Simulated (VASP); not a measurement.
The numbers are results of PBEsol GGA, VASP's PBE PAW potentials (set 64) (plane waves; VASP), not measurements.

Gaps are without spin-orbit coupling.

Task: Order these relaxed crystals by band gap, smallest first: GaS, P6_3/mmc (194); Mg2Si, Fm-3m (225); SiS2, Ibam (72); AgI, F-43m (216).

Result: Mg2Si, Fm-3m (225) (0.10 eV), AgI, F-43m (216) (1.20 eV), GaS, P6_3/mmc (194) (1.75 eV), SiS2, Ibam (72) (2.78 eV)
